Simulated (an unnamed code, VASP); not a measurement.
**Sn37H28 (Sn wire along [100], 37 atoms a period, H-terminated): VASP beside the unnamed code**

Wanted: the spread between two codes on one cell, functional and k mesh. The cell is taken from a series of runs on this material, whose earlier steps may have relaxed, scaled, displaced or heated it; both programs get it as it stands.

Main program and level: unnamed code; plane waves, with VASP 6.6.1 beside it; PBE.

## 1. The structure

The cell holds 65 atoms: 37 Sn and 28 H. Cell: a = 22.121 Å, b = 22.121 Å, c = 6.662 Å, α = 90.0°, β = 90.0°, γ = 90.0°. Vacuum lies along a and b. The structure's axis is c.

## 2. VASP: single point, PBE

A single point takes one fixed geometry, so differences don't come from the geometry; what else differs is listed under the comparison.

Lines of VASP's logs that name or quote its potential files are left out.

INCAR

```
SYSTEM = Sn37H28
PREC = Accurate
ENCUT = 400
EDIFF = 1E-06
NELM = 120
ISMEAR = -1
SIGMA = 0.05
LREAL = Auto
ALGO = Normal
GGA = PE
NBANDS = 318
LORBIT = 11
LWAVE = .FALSE.
LCHARG = .FALSE.
ISIF = 2
LASPH = .TRUE.
GGA_COMPAT = .FALSE.
EFERMI = MIDGAP
```

POSCAR

```
Sn37H28
1.0
   22.1210000000      0.0000000000      0.0000000000
    0.0000000000     22.1210000000      0.0000000000
    0.0000000000      0.0000000000      6.6620135519
Sn H
37 28
Direct
    0.2031504480      0.3442431320      0.0202097310
    0.2031504480      0.6557568680      0.9797902690
    0.3442431320      0.2031504480      0.0202097310
    0.3498937780      0.5000000000      0.0000000000
    0.3442431320      0.7968495520      0.9797902690
    0.5000000000      0.3498937780      0.0000000000
    0.5000000000      0.6501062220      0.0000000000
    0.6557568680      0.2031504480      0.9797902690
    0.6501062220      0.5000000000      0.0000000000
    0.6557568680      0.7968495520      0.0202097310
    0.7968495520      0.3442431320      0.9797902690
    0.7968495520      0.6557568680      0.0202097310
    0.2757714830      0.4248336220      0.2506593850
    0.2768014560      0.7231985440      0.2470098620
    0.4248336220      0.2757714830      0.2506593850
    0.4253195140      0.5746804860      0.2488535230
    0.5746804860      0.4253195140      0.2488535230
    0.5751663780      0.7242285170      0.2506593850
    0.7231985440      0.2768014560      0.2470098620
    0.7242285170      0.5751663780      0.2506593850
    0.2031631840      0.5000000000      0.5000000000
    0.3509119380      0.3509119380      0.5010591170
    0.3509119380      0.6490880620      0.4989408830
    0.5000000000      0.2031631840      0.5000000000
    0.5000000000      0.5000000000      0.5000000000
    0.5000000000      0.7968368160      0.5000000000
    0.6490880620      0.3509119380      0.4989408830
    0.6490880620      0.6490880620      0.5010591170
    0.7968368160      0.5000000000      0.5000000000
    0.2768014560      0.2768014560      0.7529901380
    0.2757714830      0.5751663780      0.7493406150
    0.4253195140      0.4253195140      0.7511464770
    0.4248336220      0.7242285170      0.7493406150
    0.5751663780      0.2757714830      0.7493406150
    0.5746804860      0.5746804860      0.7511464770
    0.7242285170      0.4248336220      0.7493406150
    0.7231985440      0.7231985440      0.7529901380
    0.1687731850      0.2940642000      0.1848380330
    0.1457385470      0.6171078000      0.1010725880
    0.2940642000      0.1687731850      0.1848380330
    0.3828922000      0.8542614530      0.1010725880
    0.6171078000      0.1457385470      0.1010725880
    0.7059358000      0.8312268150      0.1848380330
    0.8542614530      0.3828922000      0.1010725880
    0.8312268150      0.7059358000      0.1848380330
    0.1562587260      0.5445146520      0.3528810550
    0.4554853480      0.8437412740      0.3528810550
    0.5445146520      0.1562587260      0.3528810550
    0.8437412740      0.4554853480      0.3528810550
    0.2311808350      0.7688191650      0.3966244370
    0.7688191650      0.2311808350      0.3966244370
    0.2311808350      0.2311808350      0.6033755630
    0.7688191650      0.7688191650      0.6033755630
    0.1562587260      0.4554853480      0.6471189450
    0.4554853480      0.1562587260      0.6471189450
    0.5445146520      0.8437412740      0.6471189450
    0.8437412740      0.5445146520      0.6471189450
    0.1457385470      0.3828922000      0.8989274120
    0.1687731850      0.7059358000      0.8151619670
    0.2940642000      0.8312268150      0.8151619670
    0.3828922000      0.1457385470      0.8989274120
    0.6171078000      0.8542614530      0.8989274120
    0.7059358000      0.1687731850      0.8151619670
    0.8312268150      0.2940642000      0.8151619670
    0.8542614530      0.6171078000      0.8989274120
```

KPOINTS

```
Automatic mesh
0
Gamma
1 1 13
0 0 0
```

PAW data sets: Sn_d and H (PBE family, release 64).

The run is started by

```
$ export OMP_NUM_THREADS=3
$ mpirun -np 1 vasp_std
```

Numbers of over 12 decimals in the logs are rounded to 6 here.

What it wrote:

```text
[banner, memory and clock lines left out]
running    1 mpi-ranks, on    1 nodes
[...]
Offloading initialized ...    1 GPUs detected
[...]
LDA part: xc-table for (Slater+PW92), standard interpolation
 POSCAR, INCAR and KPOINTS ok, starting setup
[...]
entering main loop
       N       E                     dE             d eps       ncg     rms          rms(c)
DAV:   1     0.489328032041E+04    0.48933E+04   -0.23134E+05  5052   0.150E+03
DAV:   2     0.436333282149E+03   -0.44569E+04   -0.43509E+04  4860   0.402E+02
DAV:   3    -0.192687766294E+03   -0.62902E+03   -0.62142E+03  4864   0.187E+02
DAV:   4    -0.232108681168E+03   -0.39421E+02   -0.39126E+02  5032   0.515E+01
[...]
DAV:  23    -0.225087608391E+03   -0.40038E-05   -0.28696E-07  2904   0.146E-03    0.307E-04
DAV:  24    -0.225087609402E+03   -0.10117E-05   -0.14313E-07  2690   0.201E-03    0.315E-04
DAV:  25    -0.225087609868E+03   -0.46611E-06   -0.68399E-08  2736   0.779E-04
   1 F= -.22508761E+03 E0= -.22508761E+03  d E =-.829744E-05
```

From OUTCAR (step 2):

```text
  Total       -2.2226347     -2.2226347     -2.1270498     -0.0000000      0.0000000      0.0000000
  in kB       -1.0923546     -1.0923546     -1.0453776     -0.0000000      0.0000000      0.0000000
  external PRESSURE =      -1.0766956 kB  Pullay stress =       0.0000000 kB

 POSITION                                       TOTAL-FORCE (eV/Angst)
 -----------------------------------------------------------------------------------
      4.49389      7.61500      0.13464        -0.020430     -0.002286     -0.001194
      4.49389     14.50600      6.52738        -0.020430      0.002286      0.001194
      7.61500      4.49389      0.13464        -0.002286     -0.020430     -0.001194
      7.74000     11.06050      0.00000         0.013106     -0.000000      0.000000
      7.61500     17.62711      6.52738        -0.002286      0.020430      0.001194
     11.06050      7.74000      0.00000         0.000000      0.013106     -0.000000
     11.06050     14.38100      0.00000        -0.000000     -0.013106      0.000000
     14.50600      4.49389      6.52738         0.002286     -0.020430      0.001194
     14.38100     11.06050      0.00000        -0.013106     -0.000000      0.000000
     14.50600     17.62711      0.13464         0.002286      0.020430     -0.001194
     17.62711      7.61500      6.52738         0.020430     -0.002286      0.001194
     17.62711     14.50600      0.13464         0.020430      0.002286     -0.001194
      6.10034      9.39774      1.66990        -0.007418     -0.009214      0.003765
      6.12313     15.99787      1.64558        -0.001646      0.001646      0.003598
[...]
-----------------------------------------------------------------------------------
    total drift:                                0.000005      0.000005      0.000000

  FREE ENERGIE OF THE ION-ELECTRON SYSTEM (eV)
  ---------------------------------------------------
  free  energy   TOTEN  =      -225.0876098684 eV

  energy  without entropy=     -225.0876015709  energy(sigma->0) =     -225.08760572

[... 2 further parts left out ...]
```

## 3. The unnamed code: single point, PBE

The unnamed code runs on its PAW soft_1 files.

The same cell, functional, mesh and smearing now go to the unnamed code, which takes its cutoff from its data sets.

input.yaml

```yaml
crystal:
  lattice:
    - [22.121, 0.0, 0.0]
    - [0.0, 22.121, 0.0]
    - [0.0, 0.0, 6.6620135519]
  atoms:
    - { symbol: Sn, position: [0.203150448, 0.344243132, 0.020209731] }
    - { symbol: Sn, position: [0.203150448, 0.655756868, 0.979790269] }
    - { symbol: Sn, position: [0.344243132, 0.203150448, 0.020209731] }
    - { symbol: Sn, position: [0.349893778, 0.5, 0.0] }
    - { symbol: Sn, position: [0.344243132, 0.796849552, 0.979790269] }
    - { symbol: Sn, position: [0.5, 0.349893778, 0.0] }
    - { symbol: Sn, position: [0.5, 0.650106222, 0.0] }
    - { symbol: Sn, position: [0.655756868, 0.203150448, 0.979790269] }
    - { symbol: Sn, position: [0.650106222, 0.5, 0.0] }
    - { symbol: Sn, position: [0.655756868, 0.796849552, 0.020209731] }
    - { symbol: Sn, position: [0.796849552, 0.344243132, 0.979790269] }
    - { symbol: Sn, position: [0.796849552, 0.655756868, 0.020209731] }
    - { symbol: H, position: [0.168773185, 0.2940642, 0.184838033] }
    - { symbol: H, position: [0.145738547, 0.6171078, 0.101072588] }
    - { symbol: H, position: [0.2940642, 0.168773185, 0.184838033] }
    - { symbol: H, position: [0.3828922, 0.854261453, 0.101072588] }
    - { symbol: H, position: [0.6171078, 0.145738547, 0.101072588] }
    - { symbol: H, position: [0.7059358, 0.831226815, 0.184838033] }
    - { symbol: H, position: [0.854261453, 0.3828922, 0.101072588] }
    - { symbol: H, position: [0.831226815, 0.7059358, 0.184838033] }
    - { symbol: Sn, position: [0.275771483, 0.424833622, 0.250659385] }
    - { symbol: Sn, position: [0.276801456, 0.723198544, 0.247009862] }
    - { symbol: Sn, position: [0.424833622, 0.275771483, 0.250659385] }
    - { symbol: Sn, position: [0.425319514, 0.574680486, 0.248853523] }
    - { symbol: Sn, position: [0.574680486, 0.425319514, 0.248853523] }
    - { symbol: Sn, position: [0.575166378, 0.724228517, 0.250659385] }
    - { symbol: Sn, position: [0.723198544, 0.276801456, 0.247009862] }
    - { symbol: Sn, position: [0.724228517, 0.575166378, 0.250659385] }
    - { symbol: H, position: [0.156258726, 0.544514652, 0.352881055] }
    - { symbol: H, position: [0.455485348, 0.843741274, 0.352881055] }
    - { symbol: H, position: [0.544514652, 0.156258726, 0.352881055] }
    - { symbol: H, position: [0.843741274, 0.455485348, 0.352881055] }
    - { symbol: H, position: [0.231180835, 0.768819165, 0.396624437] }
    - { symbol: H, position: [0.768819165, 0.231180835, 0.396624437] }
    - { symbol: Sn, position: [0.203163184, 0.5, 0.5] }
    - { symbol: Sn, position: [0.350911938, 0.350911938, 0.501059117] }
    - { symbol: Sn, position: [0.350911938, 0.649088062, 0.498940883] }
    - { symbol: Sn, position: [0.5, 0.203163184, 0.5] }
    - { symbol: Sn, position: [0.5, 0.5, 0.5] }
    - { symbol: Sn, position: [0.5, 0.796836816, 0.5] }
    - { symbol: Sn, position: [0.649088062, 0.350911938, 0.498940883] }
    - { symbol: Sn, position: [0.649088062, 0.649088062, 0.501059117] }
    - { symbol: Sn, position: [0.796836816, 0.5, 0.5] }
    - { symbol: H, position: [0.231180835, 0.231180835, 0.603375563] }
    - { symbol: H, position: [0.768819165, 0.768819165, 0.603375563] }
    - { symbol: H, position: [0.156258726, 0.455485348, 0.647118945] }
    - { symbol: H, position: [0.455485348, 0.156258726, 0.647118945] }
    - { symbol: H, position: [0.544514652, 0.843741274, 0.647118945] }
    - { symbol: H, position: [0.843741274, 0.544514652, 0.647118945] }
    - { symbol: Sn, position: [0.276801456, 0.276801456, 0.752990138] }
    - { symbol: Sn, position: [0.275771483, 0.575166378, 0.749340615] }
    - { symbol: Sn, position: [0.425319514, 0.425319514, 0.751146477] }
    - { symbol: Sn, position: [0.424833622, 0.724228517, 0.749340615] }
    - { symbol: Sn, position: [0.575166378, 0.275771483, 0.749340615] }
    - { symbol: Sn, position: [0.574680486, 0.574680486, 0.751146477] }
    - { symbol: Sn, position: [0.724228517, 0.424833622, 0.749340615] }
    - { symbol: Sn, position: [0.723198544, 0.723198544, 0.752990138] }
    - { symbol: H, position: [0.145738547, 0.3828922, 0.898927412] }
    - { symbol: H, position: [0.168773185, 0.7059358, 0.815161967] }
    - { symbol: H, position: [0.2940642, 0.831226815, 0.815161967] }
    - { symbol: H, position: [0.3828922, 0.145738547, 0.898927412] }
    - { symbol: H, position: [0.6171078, 0.854261453, 0.898927412] }
    - { symbol: H, position: [0.7059358, 0.168773185, 0.815161967] }
    - { symbol: H, position: [0.831226815, 0.2940642, 0.815161967] }
    - { symbol: H, position: [0.854261453, 0.6171078, 0.898927412] }
kpoints:
  mp_grid: { grid: [1, 1, 13] }
  band_path: { path: ["Γ", Z], npoints: 90 }
scf:
  occupations: { method: fermi_dirac, width: 0.05 }
hamiltonian:
  xc: pbe
  pseudopotentials: { kind: paw, paw: { folder: soft_1 } }
output:
  dos: { e_range: [-5, 4] }
  write_potential: true
  write_density: true
  volumetric_format: npy
```

The run is started by

```
$ dft run input.yaml --threads 8 --pin off --max-ram 16384MiB --backend cpu --events-out ev --progress --plain --runs-dir out
```

What it wrote:

```text
Engine: dft, x86_64-unknown-linux-gnu
Pseudopotentials: kind: paw
Pseudopotential: Sn, paw, valence charge 14, recommended cutoff 420 eV (normal), soft_1/Sn.paw
Pseudopotential: H, paw, valence charge 1, recommended cutoff 420 eV (normal), soft_1/H.paw
Functional definition: PBE
  parameter kappa = 0.804
  parameter beta = 0.066725
  exchange = pbe_x(kappa = kappa, mu = beta*pi^2/3)
  correlation = pbe_c(beta = beta)
Crystal: 65 atoms, lattice volume = 3259.981 Å³
Basis set: ecut = 420 eV, 63687 PW (Γ)
Bands: 338, of which v1, the nominal top of the filled ones, is band 273 counted from 1 (272 counted from 0)
Symmetry: 8 space group operations
Space group: P-42m (ITA 111), of the structure as read, at distance tolerance 1.5e-4 Å
k-points: 7 of 13
Non-local potential: Sn, projectors of the file, l = 0: 2, l = 1: 2, l = 2: 2, l = 3: 1
Non-local potential: H, projectors of the file, l = 0: 2, l = 1: 1
PAW form: soft (Blöchl's): semilocal exchange-correlation on the pseudo side does not see the compensation charge
PAW one-centre angular grid: Sn, 590 points (default); XC on 64 Gauss nodes
PAW one-centre angular grid: H, 110 points (default); XC on 64 Gauss nodes
Initial density: superposition of atomic densities (neutral atoms: chi_scale 0, normalization atom)
Initial wavefunctions: pseudopotential atomic-orbital guess
Functional: x = pbe(κ = 0.804, μ = 0.219515), c = pbe(β = 0.066725)
SCF iter   1: F=—  HF=-223339.158571 eV  |F-HF|=—  |Δ(HF+E_count)|=         —  Δρ=2.94e-2  dr2=3.00e1  ethr=3.10e-3  ⟨swp⟩=6.1  Hψ=10337  notcnv=0  defer=157
preconditioner: auto → Resta (q_TF=auto, 2.026 Å⁻¹)  ε∞=2.2  [insulator: Δε(μ)=0.841 eV  Ē_g=7.770 eV  σ=0.050 eV  W_gap=1.00  n_scr=444 (ndim 8)  ℏωp=8.6 eV  f_vac=0.464  D(μ)=0.00/eV (n_scr^D=0)  ε∞_Penn≈2.2  vacuum switching on, ρ_ref=4.4e-3 e/Å³]
SCF iter   2: F=—  HF=-223332.618796 eV  |F-HF|=—  |Δ(HF+E_count)|=    6.54e0  Δρ=1.20e-2  dr2=7.65e0  ethr=3.10e-3  ⟨swp⟩=2.3  Hψ=3192  notcnv=0  defer=376
SCF iter   3: F=—  HF=-223331.802290 eV  |F-HF|=—  |Δ(HF+E_count)|=   8.17e-1  Δρ=5.33e-3  dr2=5.77e0  ethr=1.40e-3  ⟨swp⟩=3.0  Hψ=3276  notcnv=0  defer=358
SCF iter   4: F=—  HF=-223331.144284 eV  |F-HF|=—  |Δ(HF+E_count)|=   6.58e-1  Δρ=1.70e-3  dr2=4.25e-1  ethr=1.06e-3  ⟨swp⟩=3.0  Hψ=2902  notcnv=0  defer=359
SCF iter   5: F=—  HF=-223331.132738 eV  |F-HF|=—  |Δ(HF+E_count)|=   1.15e-2  Δρ=6.62e-4  dr2=2.24e-2  ethr=7.78e-5  ⟨swp⟩=2.7  Hψ=2793  notcnv=0  defer=355
SCF iter   6: F=—  HF=-223331.145622 eV  |F-HF|=—  |Δ(HF+E_count)|=   1.29e-2  Δρ=2.51e-4  dr2=2.64e-3  ethr=4.10e-6  ⟨swp⟩=2.0  Hψ=2627  notcnv=0  defer=355
SCF iter   7: F=—  HF=-223331.148435 eV  |F-HF|=—  |Δ(HF+E_count)|=   2.81e-3  Δρ=6.52e-5  dr2=3.24e-4  ethr=4.83e-7  ⟨swp⟩=2.3  Hψ=3442  notcnv=0  defer=355
SCF iter   8: F=—  HF=-223331.148600 eV  |F-HF|=—  |Δ(HF+E_count)|=   1.65e-4  Δρ=1.97e-5  dr2=2.55e-5  ethr=5.94e-8  ⟨swp⟩=2.0  Hψ=3521  notcnv=0  defer=355
SCF iter   9: F=—  HF=-223331.148405 eV  |F-HF|=—  |Δ(HF+E_count)|=   1.95e-4  Δρ=8.30e-6  dr2=4.92e-6  ethr=4.68e-9  ⟨swp⟩=2.9  Hψ=4015  notcnv=0  defer=355
SCF iter  10: F=—  HF=-223331.148410 eV  |F-HF|=—  |Δ(HF+E_count)|=   4.48e-6  Δρ=2.92e-6  dr2=5.18e-7  ethr=9.02e-10  ⟨swp⟩=2.7  Hψ=3850  notcnv=0  defer=355
SCF iter  11: F=-223331.148410 eV  HF=-223331.148410 eV  |F-HF|=3.09e-8  |Δ(HF+E_count)|=   7.31e-7  Δρ=7.81e-7  dr2=4.03e-8  ethr=1.83e-11  ⟨swp⟩=15.9  Hψ=12213  notcnv=0
SCF 1 converged in 11 iterations: F = -223331.148410 eV  dr2 = 4.03e-8
  greatest PAW one-centre occupation: 0.991 electrons in one spin orbital (limit 2), on the Sn atom at site 10 (counted from 0), in its partial waves of l = 2
NSCF: frozen V_eff on 91 k-points
[...]
k-point 2: bands = [... 269 lower, -0.5350, -0.3331, -0.3122, -0.3122, 1.1721, 1.5725, 1.5725, 1.7951, ... 61 higher]
  k-point 6: bands = [... 269 lower, -0.7454, -0.7432, -0.7432, -0.6570, 1.1855, 1.2449, 1.2449, 1.3038, ... 61 higher]
```

The job ended after 21 min (8 threads of Intel Xeon 6975P-C (Granite Rapids), shared host; peak memory 14 GiB).

The column dr2 measures how far the density is from self-consistency, as an energy; F and HF (Harris–Foulkes) agree once it is small.

## 4. Differences

Known differences besides the potentials themselves: the cutoff is 420 eV in the unnamed code and 400 eV in VASP (PREC = Accurate, projectors in real space). Total energies have different zeros and are not compared.

The two programs side by side:

| quantity | unnamed code | VASP | difference |
| --- | --- | --- | --- |
| gap on the k mesh (eV) | 1.066 | 1.067 | 0.000 |

A gap on the mesh is an upper bound, since the band edges may lie between its points.

## 5. What came out

```
difference in gap on the k mesh (single point, PBE) : -2.0e-4 eV
```

**Reading.** The difference in gap on the k mesh is -2.0e-4 eV (single point, PBE), within the 0.08 eV picked in this series as the mark of a large difference. How closely two codes agree says nothing of how well the functional describes the real material.

[Lines on the potential files, build, host, timing and source positions are cut from VASP's logs without a mark.]

[Logs are printed without paths, hosts, clocks, repeated set-up lines and the standing remarks that a program may print on its own settings, such as how far it seeks lower states.]

[Hosts, paths, dates, database ids (printed as entryN), source tags and the programs' standing remarks are cut or masked in the printed files.]

[VASP runs that did not converge can be left out without a line of their own.]
